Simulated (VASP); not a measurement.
# Sc2BiSbO6 (R3) in VASP: single point with PBE

Aim: the single point of Sc2BiSbO6 with PBE.

Program: VASP 6.6.1. These are calculated values, not measurements. Logs are shortened: lines on timing, memory, paths and dates and some standing lists are left out, and cuts for length are marked.

**1. The cell of the first run**

The structure is trigonal, space group R3 (No. 146). The conventional cell has a = 5.846 Å, b = 5.846 Å, c = 14.945 Å, α = 90.00°, β = 90.00°, γ = 120.00°. Within 2.7 Å of Sc (site symmetry 3) lie 6 O at 2.02 to 2.30 Å. Sc (site symmetry 3) has 6 O at 2.07 to 2.21 Å within 2.7 Å. Sb (site symmetry 3) has 3 O at 2.06 Å within 2.7 Å. Bi (site symmetry 3) has 6 O at 2.20 to 2.81 Å within 2.9 Å. O (site symmetry 1) has 1 Sb at 2.06 Å and 2 Sc at 2.07 to 2.30 Å within 2.7 Å. Within 2.7 Å of O (site symmetry 1) lie 2 Sc at 2.02 to 2.21 Å and 1 Bi at 2.20 Å.

**2. Single point, PBE**

INCAR

```
SYSTEM = Sc2BiSbO6
PREC = Accurate
ENCUT = 520
EDIFF = 1E-7
ISMEAR = 0
SIGMA = 0.03
LREAL = .FALSE.
LASPH = .TRUE.
NELM = 80
ALGO = Normal
ISIF = 2
LWAVE = .FALSE.
LCHARG = .TRUE.
GGA = PE
LELF = .TRUE.
LVHAR = .TRUE.
NBANDS = 50
```

KPOINTS

```
Automatic mesh
0
G
  6 6 6
  0 0 0
```

POSCAR

```
Sc2BiSbO6
1.0
    2.9229949466      1.6875919192      4.9816395464
   -2.9229949466      1.6875919192      4.9816395464
    0.0000000000     -3.3751838385      4.9816395464
Sc Sb Bi O
2 1 1 6
Direct
    0.2240334656      0.2240334656      0.2240334656
    0.7175664062      0.7175664062      0.7175664062
    0.0222664049      0.0222664049      0.0222664049
    0.5133366966      0.5133366966      0.5133366966
    0.4159642540      0.9076624632      0.0121854778
    0.4125073918      0.9238223487      0.5075050912
    0.9238223487      0.5075050912      0.4125073918
    0.9076624632      0.0121854778      0.4159642540
    0.0121854778      0.4159642540      0.9076624632
    0.5075050912      0.4125073918      0.9238223487
```

Potentials or basis: VASP PAW PBE potentials, release 64 (Sc_sv, Sb, Bi_d, O).

Run with:

```sh
$ cat potpaw_PBE.64/Sc_sv/POTCAR potpaw_PBE.64/Sb/POTCAR potpaw_PBE.64/Bi_d/POTCAR potpaw_PBE.64/O/POTCAR > POTCAR
$ mpirun -np 1 vasp_std > vasp.out
```

OUTCAR:

```text
SYSTEM = Sc2BiSbO6
   PREC = Accurate
   ENCUT = 520
   EDIFF = 1E-7
   ISMEAR = 0
   LREAL = .FALSE.
   LASPH = .TRUE.
   NELM = 80
   ISIF = 2
   GGA = PE

 ion  position               nearest neighbor table
   1  0.224  0.224  0.224-  10 2.02   6 2.02   7 2.02   8 2.30   9 2.30   5 2.30   3 3.02   4 3.44
                             4 3.44   4 3.44
   2  0.718  0.718  0.718-   8 2.07   5 2.07   9 2.07  10 2.21   7 2.21   6 2.21   4 3.05   3 3.40
                             3 3.40   3 3.40
   3  0.022  0.022  0.022-   9 2.06   8 2.06   5 2.06   7 2.87   6 2.87  10 2.87   1 3.02   2 3.40
                             2 3.40   2 3.40
   4  0.513  0.513  0.513-   7 2.20  10 2.20   6 2.20   9 2.81   5 2.81   8 2.81   2 3.05   1 3.44
                             1 3.44   1 3.44
   5  0.416  0.908  0.012-   3 2.06   2 2.07   1 2.30   4 2.81
   6  0.413  0.924  0.508-   1 2.02   4 2.20   2 2.21   3 2.87
   7  0.924  0.508  0.413-   1 2.02   4 2.20   2 2.21   3 2.87
   8  0.908  0.012  0.416-   3 2.06   2 2.07   1 2.30   4 2.81
   9  0.012  0.416  0.908-   3 2.06   2 2.07   1 2.30   4 2.81
  10  0.508  0.413  0.924-   1 2.02   4 2.20   2 2.21   3 2.87

  LATTYP: Found a trigonal (rhomboedric) cell.
 ALAT       =     6.0173581008
 COS(alpha) =     0.5280734517

  Lattice vectors:

 A1 = (   2.9229949466,   1.6875919192,   4.9816395464)
 A2 = (  -2.9229949466,   1.6875919192,   4.9816395464)
 A3 = (   0.0000000000,  -3.3751838385,   4.9816395464)

Analysis of symmetry for initial positions (statically):
=====================================================================
 Subroutine PRICEL returns:
 Original cell was already a primitive cell.

 Routine SETGRP: Setting up the symmetry group for a
 trigonal (rhombohedral) supercell.

 Subroutine GETGRP returns: Found  3 space group operations
 (whereof  3 operations were pure point group operations)
 out of a pool of 12 trial point group operations.

The static configuration has the point symmetry C_3 .

Analysis of symmetry for dynamics (positions and initial velocities):
=====================================================================
 Subroutine PRICEL returns:
 Original cell was already a primitive cell.

 Routine SETGRP: Setting up the symmetry group for a
 trigonal (rhombohedral) supercell.

 Subroutine GETGRP returns: Found  3 space group operations
 (whereof  3 operations were pure point group operations)
 out of a pool of 12 trial point group operations.

The dynamic configuration has the point symmetry C_3 .

 Subroutine INISYM returns: Found  3 space group operations
 (whereof  3 operations are pure point group operations),
 and found     1 'primitive' translations

----------------------------------------------------------------------------------------

                                     Primitive cell

  volume of cell :     147.4413

  direct lattice vectors                    reciprocal lattice vectors
     2.922994947  1.687591919  4.981639546     0.171057429  0.098760053  0.066912375
    -2.922994947  1.687591919  4.981639546    -0.171057429  0.098760053  0.066912375
     0.000000000 -3.375183838  4.981639546     0.000000000 -0.197520105  0.066912375

  length of vectors
     6.017358101  6.017358101  6.017358101     0.208546057  0.208546057  0.208546057

  position of ions in fractional coordinates (direct lattice)
     0.224033466  0.224033466  0.224033466
     0.717566406  0.717566406  0.717566406
     0.022266405  0.022266405  0.022266405
     0.513336697  0.513336697  0.513336697
     0.415964254  0.907662463  0.012185478
     0.412507392  0.923822349  0.507505091
     0.923822349  0.507505091  0.412507392
     0.907662463  0.012185478  0.415964254
     0.012185478  0.415964254  0.907662463
     0.507505091  0.412507392  0.923822349

  ion indices of the primitive-cell ions
   primitive index   ion index
                 1           1
                 2           2
                 3           3
                 4           4
                 5           5
                 6           6
                 7           7
                 8           8
                 9           9
                10          10

----------------------------------------------------------------------------------------

 KPOINTS: Automatic mesh

Automatic generation of k-mesh.
 Grid dimensions read from file:
 generate k-points for:    6    6    6

 Generating k-lattice:

  Cartesian coordinates                     Fractional coordinates (reciprocal lattice)
     0.028509571  0.016460009  0.011152062     0.166666667 -0.000000000  0.000000000
    -0.028509571  0.016460009  0.011152062    -0.000000000  0.166666667  0.000000000
     0.000000000 -0.032920018  0.011152062     0.000000000  0.000000000  0.166666667

  Length of vectors
     0.034757676  0.034757676  0.034757676

  Shift w.r.t. Gamma in fractional coordinates (k-lattice)
     0.000000000  0.000000000  0.000000000

 Subroutine IBZKPT returns following result:
 ===========================================

 Found     40 irreducible k-points:

 Following reciprocal coordinates:
            Coordinates               Weight
  0.000000  0.000000  0.000000      1.000000
  0.166667 -0.000000 -0.000000      6.000000
  0.333333 -0.000000 -0.000000      6.000000
  0.500000 -0.000000  0.000000      3.000000
  0.166667  0.166667 -0.000000      6.000000
  0.333333  0.166667 -0.000000      6.000000
[... 16 lines left out ...]
  0.333333  0.333333  0.166667      6.000000
  0.500000  0.333333  0.166667      6.000000
 [... further k-points ...]
   k-points           NKPTS =     40   k-points in BZ     NKDIM =     40   number of bands    NBANDS=     50
   number of dos      NEDOS =    301   number of ions     NIONS =     10
   total plane-waves  NPLWV = 110592
   dimension x,y,z NGX =    48 NGY =   48 NGZ =   48
   dimension x,y,z NGXF=    96 NGYF=   96 NGZF=   96
   ions per type =               2   1   1   6
   NGX,Y,Z   is equivalent  to a cutoff of  13.26, 13.26, 13.26 a.u.
   NGXF,Y,Z  is equivalent  to a cutoff of  26.52, 26.52, 26.52 a.u.
 SYSTEM =  Sc2BiSbO6
   PREC   = accura    normal or accurate (medium, high low for compatibility)
   ISTART =      0    job   : 0-new  1-cont  2-samecut
   ICHARG =      2    charge: 1-file 2-atom 10-const
   ISPIN  =      1    spin polarized calculation?
   LNONCOLLINEAR =      F non collinear calculations
   LSORBIT =      F    spin-orbit coupling
   LASPH  =      T    aspherical Exc in radial PAW
   ENCUT  =  520.0 eV  38.22 Ry    6.18 a.u.  11.19 11.19 11.19*2*pi/ulx,y,z
   NELM   =     80;   NELMIN=  2; NELMDL= -5     # of ELM steps
   EDIFF  = 0.1E-06   stopping-criterion for ELM
   LREAL  =      F    real-space projection
   EDIFFG = 0.1E-05   stopping-criterion for IOM
   NSW    =      0    number of steps for IOM
   IBRION =     -1    ionic relax: 0-MD 1-quasi-New 2-CG
   NFREE  =      0    steps in history (QN), initial steepest desc. (CG)
   ISIF   =      2    stress and relaxation
   ISYM   =      2    0-nonsym 1-usesym 2-fastsym
   POTIM  = 0.5000    time-step for ionic-motion
   TEBEG  =    0.0;   TEEND  =   0.0 temperature during run
   PSTRESS=    0.0 pullay stress
   NELECT =      78.0000    total number of electrons
   NUPDOWN=      -1.0000    fix difference up-down
   EMIN   =  10.00;   EMAX   =-10.00  energy-range for DOS
   EFERMI =   0.00;   METHOD = LEGACY
   ISMEAR =     0;   SIGMA  =   0.03  broadening in eV -4-tet -1-fermi 0-gaus
   EFERMI_NEDOS =   21; number of points for ismear=-14 and -15
   IALGO  =     38    algorithm
   IMIX   =      4    mixing-type and parameters
     AMIX     =   0.40;   BMIX     =  1.00
     AMIX_MAG =   1.60;   BMIX_MAG =  1.00
  volume/ion in A,a.u.               =      14.74        99.50
  Fermi-wavevector in a.u.,A,eV,Ry     =   1.324037  2.502067 23.852008  1.753073
  Thomas-Fermi vector in A             =   2.453601
   LORBIT       =      0    0 simple, 1 ext, 2 COOP (PROOUT), +10 PAW based schemes
   GGA     = PE    functional components
   LHFCALC =     F    Hartree Fock is set to
   AEXX    =    0.0000 exact exchange contribution
   IVDW    =     0    specifies the selected vdW correction
   LEPSILON=     F    determine dielectric tensor
   LRPA    =     F    only Hartree local field effects (RPA)
 non-spin polarized calculation
 Gauss-broadening in eV      SIGMA  =   0.03
  energy-cutoff  :      520.00
  volume of cell :      147.44
 maximum number of plane-waves:      4008
 NGX is ok and might be reduce to    48
   NGX = 23   NGY = 23   NGZ = 23

 number of electron      78.0000000 magnetization

 Free energy of the ion-electron system (eV)
  ---------------------------------------------------
  ext. energy  EPLUGINS =         0.00000000
  ---------------------------------------------------
  free energy    TOTEN  =       -73.87653481 eV

  energy without entropy =      -73.87653481  energy(sigma->0) =      -73.87653481

 E-fermi :   3.9443     XC(G=0): -10.2583

 val. band max:        3.7639373920   @ k =   0.5000   0.5000   0.5000
 cond. band min:       6.8476393776   @ k =   0.5000   0.5000   0.0000
 fundamental gap:      3.0837019856
 Fermi energy:         3.9443163233

 k-point     1 :       0.0000    0.0000    0.0000
  band No.  band energies     occupation
      1     -43.9097      2.00000
      2     -43.7211      2.00000
      3     -22.6781      2.00000
      4     -22.6123      2.00000
      5     -22.6123      2.00000
      6     -22.4864      2.00000
[... 42 lines left out ...]
     49       9.6839      0.00000
     50       9.9772      0.00000

 k-point     2 :       0.1667   -0.0000   -0.0000
  band No.  band energies     occupation
      1     -43.9097      2.00000
      2     -43.7211      2.00000
      3     -22.6760      2.00000
      4     -22.6103      2.00000
      5     -22.6099      2.00000
      6     -22.4895      2.00000
[... 1158 lines left out ...]
 k-point    24 :       0.5000    0.3333    0.1667
  band No.  band energies     occupation
      1     -43.9097      2.00000
      2     -43.7211      2.00000
      3     -22.6739      2.00000
      4     -22.6148      2.00000
      5     -22.6061      2.00000
      6     -22.4893      2.00000
[... 42 lines left out ...]
     49       9.3190      0.00000
     50       9.8798      0.00000

 [... further k-points ...]
[... 5 lines left out ...]
  --------------------------------------------------------------------------------------
  -------------------------------------------------------------------------------------
  Total        0.3303747      0.3303747      0.3901745      0.0000000     -0.0000000      0.0000000
  in kB        3.5900319      3.5900319      4.2398490      0.0000003     -0.0000000      0.0000000
  external PRESSURE =       3.8066376 kB  Pullay stress =       0.0000000 kB

 VOLUME and BASIS-vectors are now :
 -----------------------------------------------------------------------------
  energy-cutoff  :      520.00
  volume of cell :      147.44
      direct lattice vectors                 reciprocal lattice vectors
     2.922994947  1.687591919  4.981639546     0.171057429  0.098760053  0.066912375
    -2.922994947  1.687591919  4.981639546    -0.171057429  0.098760053  0.066912375
     0.000000000 -3.375183838  4.981639546     0.000000000 -0.197520105  0.066912375

 POSITION                                       TOTAL-FORCE (eV/Angst)
 -----------------------------------------------------------------------------------
      0.00000     -0.00000      3.34816         0.000000      0.000000     -0.024410
      0.00000     -0.00000     10.72397         0.000000      0.000000     -0.004862
      0.00000     -0.00000      0.33277         0.000000      0.000000     -0.013591
      0.00000     -0.00000      7.67178         0.000000      0.000000     -0.074294
     -1.43723      2.19261      6.65453        -0.044848     -0.038536      0.005295
     -1.49457      0.54226      9.18532         0.007109     -0.032731      0.033757
      1.21689      1.02321      9.18532        -0.031900      0.010209      0.033757
      2.61747      0.14837      6.65453        -0.010949      0.058107      0.005295
     -1.18024     -2.34099      6.65453         0.055797     -0.019571      0.005295
      0.27768     -1.56546      9.18532         0.024791      0.022522      0.033757
 -----------------------------------------------------------------------------------
    total drift:                               -0.000000      0.000000     -0.000465

  FREE ENERGIE OF THE ION-ELECTRON SYSTEM (eV)
  ---------------------------------------------------
  free  energy   TOTEN  =       -73.8765348065 eV

  energy  without entropy=      -73.8765348065  energy(sigma->0) =      -73.87653481
```

It took 4.7 min on 1 thread of AMD EPYC 9R45 (Zen 5), shared host; peak memory 0.46 GiB.

What came out:

```
Free energy            : -73.8765 eV
Pressure               : 0.4 GPa
Largest force          : 0.074 eV/Å
Band gap on the k mesh : 3.08 eV, indirect (least direct gap 3.21 eV)
```

Forces in eV/Å, atoms in the order of the input:
```
Sc   0.000  0.000 -0.024
Sc   0.000  0.000 -0.005
Sb   0.000  0.000 -0.014
Bi   0.000  0.000 -0.074
O   -0.045 -0.039  0.005
O    0.007 -0.033  0.034
O   -0.032  0.010  0.034
O   -0.011  0.058  0.005
O    0.056 -0.020  0.005
O    0.025  0.023  0.034
```

Caveat: spin-orbit coupling is left out, which moves the levels of the heavy elements. A k mesh can miss the band edges.
